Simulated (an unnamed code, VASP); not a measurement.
# BN: VASP beside the unnamed code, part 2 of 2

Aim: how closely do two programs agree when they are given the same cell, functional and k mesh? The cell is taken from a series of runs on this material, whose earlier steps may have relaxed, scaled, displaced or heated it; both programs get it as it stands.

VASP 6.6.1 and the unnamed code.

So far: The structure; VASP: relaxation of cell and atoms, r2SCAN.

### Step 3. The unnamed code: relaxation of cell and atoms, r2SCAN

Level of this step: the unnamed code beside VASP: Kohn-Sham DFT, plane waves, r2SCAN (unnamed code).

The unnamed code runs on its PAW soft_1 files.

The same cell, functional, mesh and smearing now go to the unnamed code.

Contents of input.yaml:

```yaml
crystal:
  lattice:
    - [2.55, 0.0, 0.0]
    - [-1.275, 2.20836478, 0.0]
    - [0.0, 0.0, 16.8]
  atoms:
    - { symbol: "N", position: [0.33333333, 0.66666667, 0.09375] }
    - { symbol: "N", position: [0.66666667, 0.33333333, 0.21875] }
    - { symbol: "N", position: [0.0, 0.0, 0.34375] }
    - { symbol: "N", position: [0.33333333, 0.66666667, 0.46875] }
    - { symbol: "N", position: [0.66666667, 0.33333333, 0.59375] }
    - { symbol: "N", position: [0.33333333, 0.66666667, 0.71875] }
    - { symbol: "N", position: [0.0, 0.0, 0.84375] }
    - { symbol: "N", position: [0.66666667, 0.33333333, 0.96875] }
    - { symbol: B, position: [0.33333333, 0.66666667, 0.0] }
    - { symbol: B, position: [0.66666667, 0.33333333, 0.125] }
    - { symbol: B, position: [0.0, 0.0, 0.25] }
    - { symbol: B, position: [0.33333333, 0.66666667, 0.375] }
    - { symbol: B, position: [0.66666667, 0.33333333, 0.5] }
    - { symbol: B, position: [0.33333333, 0.66666667, 0.625] }
    - { symbol: B, position: [0.0, 0.0, 0.75] }
    - { symbol: B, position: [0.66666667, 0.33333333, 0.875] }
kpoints:
  mp_grid: { grid: [13, 13, 2] }
scf:
  occupations: { method: fermi_dirac, width: 0.02 }
hamiltonian:
  xc: r2scan
  pseudopotentials: { kind: paw, paw: { folder: soft_1 } }
basis:
  ecutwfc: 600
output:
  forces: true
  stress: true
relax:
  f_tol: 0.005
  max_steps: 70
  cell: { stress_tol: 0.02, p_target: 0 }
```

Command:

```
$ dft run input.yaml --threads 4 --pin off --max-ram 10240MiB --backend cpu --events-out ev --progress --plain --runs-dir out
```

Numbers of over 12 decimals in the logs are rounded to 6 here.

Output:

```text
Engine: dft, aarch64-unknown-linux-gnu
Pseudopotentials: kind: paw
Pseudopotential: N, paw, valence charge 5, recommended cutoff 500 eV (meta_gga), soft_1/N.paw
Pseudopotential: B, paw, valence charge 3, recommended cutoff 500 eV (meta_gga), soft_1/B.paw
Functional definition: r2SCAN
  parameter k0 = 0.174
  parameter k1 = 0.065
  parameter a1 = 4.9479
  exchange = r2scan_x(k0 = k0, k1 = k1, a1 = a1)
  correlation = r2scan_c
Crystal: 16 atoms, lattice volume = 94.606 Å³
Basis set: ecut = 600 eV, 3127 PW (Γ), exchange–correlation on 96×96×540 points (64 copies of the dense FFT grid, shifted against one another)
Bands: 48, of which v1, the nominal top of the filled ones, is band 32 counted from 1 (31 counted from 0)
Symmetry: 12 space group operations
Space group: P63mc (ITA 186), of the structure as read, at distance tolerance 4.6e-5 Å
k-points: 42 of 338
Non-local potential: N, projectors of the file, l = 0: 2, l = 1: 2, l = 2: 1
Non-local potential: B, projectors of the file, l = 0: 2, l = 1: 2, l = 2: 1
PAW form: soft (Blöchl's): semilocal exchange-correlation on the pseudo side does not see the compensation charge
PAW frozen core: N, regenerated for the run's functional (the file was generated under x = pbe(κ = 0.804, μ = 0.219515), c = pbe(β = 0.066725))
PAW frozen core: B, regenerated for the run's functional (the file was generated under x = pbe(κ = 0.804, μ = 0.219515), c = pbe(β = 0.066725))
PAW one-centre angular grid: N, 302 points (default); XC on 160 Gauss nodes
PAW one-centre angular grid: B, 302 points (default); XC on 223 of its mesh's 2233 points in the sphere
Initial density: superposition of atomic densities (chi_scale 0.1, normalization cell, long waves kept (reshape's long-wave potential 0.00 eV rms))
Initial wavefunctions: pseudopotential atomic-orbital guess
Functional: x = r2scan, c = r2scan; τ floored in thin density (d = 2e-4 eV/Å³)
SCF iter   1: F=—  HF=-4354.009326 eV  |F-HF|=—  |Δ(HF+E_count)|=         —  Δρ=1.44e-1  dr2=1.60e1  dr2_τ=3.88e0  ethr=3.10e-3  ⟨swp⟩=6.8  Hψ=8970  notcnv=0  defer=136
preconditioner: auto → none  [insulator: Δε(μ)=6.421 eV  Ē_g=19.365 eV  σ=0.020 eV  W_gap=1.00  n_scr=12 (ndim 8)  ℏωp=30.5 eV  f_vac=0.000  D(μ)=0.00/eV (n_scr^D=0)  ε∞_Penn≈3.5]
SCF iter   2: F=—  HF=-4351.751433 eV  |F-HF|=—  |Δ(HF+E_count)|=    2.26e0  Δρ=6.06e-2  dr2=1.70e0  dr2_τ=4.58e-1  ethr=3.10e-3  ⟨swp⟩=3.0  Hψ=4139  notcnv=0  defer=440
SCF iter   3: F=—  HF=-4351.961748 eV  |F-HF|=—  |Δ(HF+E_count)|=   2.10e-1  Δρ=2.53e-2  dr2=3.18e-1  dr2_τ=2.20e-2  ethr=2.66e-3  ⟨swp⟩=3.0  Hψ=3135  notcnv=0  defer=146
automatic band count: iteration 3 solves 41 bands in place of 48: the levels show a gap, and the empty bands left out lie too high to hold charge; the band table lists the bands solved (type scf.n_extra_bands for more)
SCF iter   4: F=—  HF=-4352.012794 eV  |F-HF|=—  |Δ(HF+E_count)|=   5.10e-2  Δρ=1.81e-3  dr2=1.41e-3  dr2_τ=1.87e-4  ethr=4.97e-4  ⟨swp⟩=3.0  Hψ=3153  notcnv=0  defer=146
SCF iter   5: F=—  HF=-4352.013583 eV  |F-HF|=—  |Δ(HF+E_count)|=   7.89e-4  Δρ=5.98e-4  dr2=8.74e-4  dr2_τ=2.82e-5  ethr=2.21e-6  ⟨swp⟩=2.5  Hψ=2882  notcnv=0  defer=146
SCF iter   6: F=—  HF=-4352.013366 eV  |F-HF|=—  |Δ(HF+E_count)|=   2.17e-4  Δρ=1.96e-4  dr2=2.65e-5  dr2_τ=1.77e-6  ethr=1.37e-6  ⟨swp⟩=2.3  Hψ=2605  notcnv=0  defer=146
SCF iter   7: F=—  HF=-4352.013440 eV  |F-HF|=—  |Δ(HF+E_count)|=   7.40e-5  Δρ=5.26e-5  dr2=8.97e-7  dr2_τ=1.45e-7  ethr=4.14e-8  ⟨swp⟩=2.1  Hψ=2731  notcnv=0  defer=146
SCF iter   8: F=—  HF=-4352.013441 eV  |F-HF|=—  |Δ(HF+E_count)|=   1.16e-6  Δρ=2.23e-5  dr2=1.58e-7  dr2_τ=2.09e-8  ethr=1.56e-10  ⟨swp⟩=5.0  Hψ=6430  notcnv=0
SCF iter   9: F=-4352.013441 eV  HF=-4352.013441 eV  |F-HF|=1.57e-8  |Δ(HF+E_count)|=   2.03e-7  Δρ=3.59e-6  dr2=2.01e-8  dr2_τ=1.62e-9  ethr=1.56e-10  ⟨swp⟩=4.2  Hψ=5916  notcnv=0
SCF 1 converged in 9 iterations: F = -4352.013441 eV  dr2 = 2.01e-8
  greatest PAW one-centre occupation: 0.800 electrons in one spin orbital (limit 2), on the N atom at site 0 (counted from 0), in its partial waves of l = 0
relax step   1: F+E_penalty+E_count = -4352.01344111 eV  Δ(F+E_penalty+E_count) = +0.000e0 eV  max|allowed force component| = 1.887e-1 eV/Å  Δτ_max = 0.0000 Å  P = -2.260 GPa  Ω = 94.606 Å³  (9 SCF iters, dr2 threshold 1.00e-7 eV, accepted)
[...]
relax step   3: F+E_penalty+E_count = -4352.02593769 eV  Δ(F+E_penalty+E_count) = -2.230e-3 eV  max|allowed force component| = 7.071e-2 eV/Å  Δτ_max = 0.0024 Å  P = -0.201 GPa  Ω = 94.100 Å³  energy of the carried Pulay correction = +2.709e-4 eV  (5 SCF iters, dr2 threshold 1.60e-6 eV, accepted)
[...]
relax step   4: F+E_penalty+E_count = -4352.02648262 eV  Δ(F+E_penalty+E_count) = -5.449e-4 eV  max|allowed force component| = 3.077e-3 eV/Å  Δτ_max = 0.0014 Å  P = -0.011 GPa  Ω = 94.052 Å³  energy of the carried Pulay correction = +2.964e-4 eV  (4 SCF iters, dr2 threshold 5.24e-7 eV, accepted)
[...]
relax step   5: F+E_penalty+E_count = -4352.02648543 eV  Δ(F+E_penalty+E_count) = -2.805e-6 eV  max|allowed force component| = 6.894e-4 eV/Å  Δτ_max = 0.0001 Å  P = -0.000 GPa  Ω = 94.050 Å³  energy of the carried Pulay correction = +2.977e-4 eV  (5 SCF iters, dr2 threshold 2.46e-9 eV, accepted)
[...]
relax step   6: F+E_penalty+E_count = -4352.02616518 eV  Δ(F+E_penalty+E_count) = +3.202e-4 eV  max|allowed force component| = 6.522e-4 eV/Å  Δτ_max = 0.0000 Å  P = -0.001 GPa  Ω = 94.050 Å³  stress off target by 5.24e-3 GPa  SCF on the basis re-selected at this cell (its energy is not comparable with the rows above)  (4 SCF iters)
basis re-selected at this cell: Δ(F+E_penalty+E_count) = +3.202e-4 eV, ΔP = -0.000 GPa vs the last step (what re-selecting the basis moved, of the pressure what is left beyond the Pulay correction that the steps carried, after the strain that the cell walked since its last selection, with what the two solves' SCF thresholds leave and, on support functions, any second-order correction that the steps lacked; it is no m [...]
SCF converged after 4 iterations
Free energy (F): -4352.026165 eV
Harris-Foulkes:  -4352.026165 eV  (|F-HF|=3.73e-11)
Internal energy: -4352.026165 eV  (E = F + TS)
E sigma→0 (E₀):  -4352.026165 eV
Fermi energy:    13.874339 eV
--- Per-component energies (eV) ---
  E_band       = 177.903654
  E_kinetic    = 1473.900909
  E_local      = -1269.429046  (includes V_loc(G=0)·N_el)
  E_nonlocal   = 332.847704
  E_hartree    = 396.368882
  E_xc         = -736.127708
  E_vxc        = -1013.437908  (∫ρ·V_xc dr)
  E_paw        = -1678.705180  (= ΣΔE_a)
  E_vpaw       = -193.984951  (= ΣTr[D̂ρ^β])
  E_aug_tail   = 0.000204  (compensation charges beyond the density's cutoff)
  E_vtau       = 55.268907  (kinetic-family band-sum trace: ∫τ·v_τ [+ j·A + Jᵃ·Aᵃ] dr)
  E_ewald      = -2870.497873
  E_core_change = -0.384056  (= ΣΔE_core)
  E_smearing   = -0.000000  (= −TS)
  E_closure    = -0.000000  (closes the sum)
  Σ components = -4352.026165   (vs F -4352.026165, Δ=0.00e0)
--- Forces (eV/Å), atoms counted from 1 ---
  atom   1  N      0.00000000    -0.00000000     0.00018067
  atom   2  N      0.00000000     0.00000000    -0.00016673
  atom   3  N      0.00000000     0.00000000    -0.00065263
  atom   4  N      0.00000000     0.00000000     0.00007647
  atom   5  N      0.00000000     0.00000000     0.00018067
  atom   6  N      0.00000000    -0.00000000    -0.00016673
  atom   7  N      0.00000000    -0.00000000    -0.00065263
  atom   8  N     -0.00000000    -0.00000000     0.00007647
  atom   9  B      0.00000000     0.00000000    -0.00033620
  atom  10  B      0.00000000    -0.00000000     0.00008031
  atom  11  B      0.00000000    -0.00000000     0.00054367
  atom  12  B      0.00000000    -0.00000000     0.00027133
  atom  13  B      0.00000000    -0.00000000    -0.00033620
  atom  14  B      0.00000000     0.00000000     0.00008031
  atom  15  B      0.00000000     0.00000000     0.00054367
  atom  16  B     -0.00000000     0.00000000     0.00027133
  max |Σ_I F_I| component: 6.22e-6 eV/Å
--- Stress (GPa, compression-positive) ---
        0.001547       0.000000      -0.000000
        0.000000       0.001547      -0.000000
       -0.000000      -0.000000      -0.005237
  P = ⅓ Tr σ = -0.0007 GPa (-0.007 kbar)
--- Relaxed structure (5 steps of the walk, 5 accepted, 1 SCFs on fresh bases) ---
  F+E_penalty+E_count = -4352.02616518 eV   max|allowed force component| = 6.522e-4 eV/Å   (the final SCF, on the basis selected at the relaxed cell)
  cell:  # Å, volume = 94.0498 Å³
    - [2.549523, 0.0, 0.0]
    - [-1.274761, 2.207951, 0.0]
    - [0.0, 0, 16.707423]
  atoms:
    - { symbol: N, position: [0.333333, 0.666667, 0.094075] }
    - { symbol: N, position: [0.666667, 0.333333, 0.218905] }
    - { symbol: N, position: [0, 0, 0.343646] }
    - { symbol: N, position: [0.333333, 0.666667, 0.468340] }
    - { symbol: N, position: [0.666667, 0.333333, 0.594075] }
    - { symbol: N, position: [0.333333, 0.666667, 0.718905] }
    - { symbol: N, position: [0, 0, 0.843646] }
    - { symbol: N, position: [0.666667, 0.333333, 0.968340] }
    - { symbol: B, position: [0.333333, 0.666667, -0.000239345] }
    - { symbol: B, position: [0.666667, 0.333333, 0.125399] }
    - { symbol: B, position: [0, 0, 0.250079] }
    - { symbol: B, position: [0.333333, 0.666667, 0.374796] }
    - { symbol: B, position: [0.666667, 0.333333, 0.499761] }
    - { symbol: B, position: [0.333333, 0.666667, 0.625399] }
    - { symbol: B, position: [0, 0, 0.750079] }
    - { symbol: B, position: [0.666667, 0.333333, 0.874796] }
```

Together with a second run for the bands and any earlier pass of the relaxation (not shown), it took 65 s on 4 threads of Arm Neoverse V2, shared host.

The column dr2 measures how far the density is from self-consistency, as an energy; F and HF (Harris–Foulkes) agree once it is small.

### Step 4. Side by side

Known differences besides the potentials themselves: VASP keeps PBE cores, the unnamed code makes them for the functional; the cutoff is 600 eV in the unnamed code and 660 eV in VASP; the unnamed code adds a Pulay correction to the stress that steers its cell, VASP none. Total energies have different zeros and are not compared.

Both answers:

```
                                         quantity  unnamed   VASP  difference
                                      volume (Å³)   94.05   94.41     -0.38 %
edge a after relaxation, in the typed setting (Å)   2.550   2.553     -0.13 %
edge c after relaxation, in the typed setting (Å)  16.707  16.728     -0.12 %
```

### Step 5. What came out

```yaml
difference_in_volume_relaxation_of_cell_and_atoms_r2scan: -0.38 %
```

In words: The difference in volume is -0.38 % (relaxation of cell and atoms, r2SCAN), within the 1.2 % picked in this series as the mark of a large difference, as far as the stopping tolerances let one tell. VASP runs on this material, other cells and data sets included, that failed, so that no pair exists: relaxation of cell and atoms, r2SCAN (timeout). How closely two codes agree says nothing of how well the functional describes the real material.

[Lines on the potential files, build, host, timing and source positions are cut from VASP's logs without a mark.]

[Logs are printed without paths, hosts, clocks, repeated set-up lines and the standing remarks that a program may print on its own settings, such as how far it seeks lower states.]

[Hosts, paths, dates, database ids (printed as entryN), source tags and the programs' standing remarks are cut or masked in the printed files.]

[VASP runs that did not converge can be left out without a line of their own.]
